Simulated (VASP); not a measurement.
The cell holds one WS2 (2H layered) bilayer, with vacuum along c. Ionisation potential and electron affinity count from the cell's own band edges, surface states included.

Data:

```yaml
crystal:
  lattice:
    - [3.18415, 0.00000, 0.00000]
    - [-1.59208, 2.75756, 0.00000]
    - [0.00000, 0.00000, 26.63624]
  atoms:
    - { symbol: W, position: [0.66667, 0.33333, 0.37814] }
    - { symbol: W, position: [0.33333, 0.66667, 0.62186] }
    - { symbol: S, position: [0.33333, 0.66667, 0.43673] }
    - { symbol: S, position: [0.33333, 0.66667, 0.31959] }
    - { symbol: S, position: [0.66667, 0.33333, 0.68041] }
    - { symbol: S, position: [0.66667, 0.33333, 0.56327] }
```

Method: r2SCAN meta-GGA, VASP's PBE PAW potentials (set 64) (plane waves; VASP). Run with 400 eV cut-off, 12×12×1 Γ-centred mesh, Gaussian smearing of 0.050 eV, potentials W_sv S.

Unless said otherwise, spin-orbit coupling is left out, though it shifts the bands of the heavy elements here.

**Question.** Predict its energy to cut it from the bulk, per area, ionisation potential, electron affinity, band gap (on the k-mesh).

**Answer.** 
The energy to cut it from the bulk, per area is about 5 meV/Å² and the ionisation potential is 5.57 eV. The first is too low, since r2SCAN was run without a dispersion correction and misses most of the long-range van der Waals attraction between the layers. The electron affinity comes out as 3.99 eV and the band gap (on the k-mesh) is 1.57 eV.

The cell is a sheet with vacuum, built from WS2 (2H layered).
